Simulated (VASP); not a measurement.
Input:

```yaml
crystal:
  lattice:
    - [4.39226, 0.00000, 0.00000]
    - [0.00000, 4.39226, 0.00000]
    - [0.00000, 0.00000, 2.89348]
  atoms:
    - { symbol: Cr, position: [0.00000, 0.00000, 0.00000], spin: 2.1 }
    - { symbol: Cr, position: [0.50000, 0.50000, 0.50000], spin: 2.1 }
    - { symbol: O, position: [0.30343, 0.30343, 0.00000], spin: -0.1 }
    - { symbol: O, position: [0.80343, 0.19657, 0.50000], spin: -0.1 }
    - { symbol: O, position: [0.19657, 0.80343, 0.50000], spin: -0.1 }
    - { symbol: O, position: [0.69657, 0.69657, 0.00000], spin: -0.1 }
```

These are PBEsol GGA, VASP's PBE PAW potentials (set 64) (plane waves; VASP 6.6.1) values and carry that method's errors. Settings: 520 eV cut-off, Gaussian smearing of 0.050 eV, potentials Cr_pv O.

Problem. Predict the cell moment, band gap (along the path) with the smallest direct gap where there is one.

Solution. 
```yaml
band gap (along the path): none (metal, semimetal or under 0.01 eV)
cell_moment: 4.00 μB
```

The compound is CrO2 in the rutile structure. It was relaxed first.
